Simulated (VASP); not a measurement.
Method: LDA (Ceperley-Alder, Perdew-Zunger), VASP's LDA PAW potentials (set 64) (plane waves; VASP).

Gaps are without spin-orbit coupling.

- volume per atom = 21.13 Å^3/atom
- band gap (over mesh and band path) = 1.32 eV
- smallest direct gap (over mesh and band path) = 1.32 eV
- Hill bulk modulus = 74.6 GPa
- Hill shear modulus = 24.7 GPa

Which relaxed crystal gives these values?
A. RbCl, Fm-3m (225)
B. ZnSiP2, I-42d (122)
C. SrO, Fm-3m (225)
D. ZnCdS2, P3m1 (156)

D, ZnCdS2, P3m1 (156)
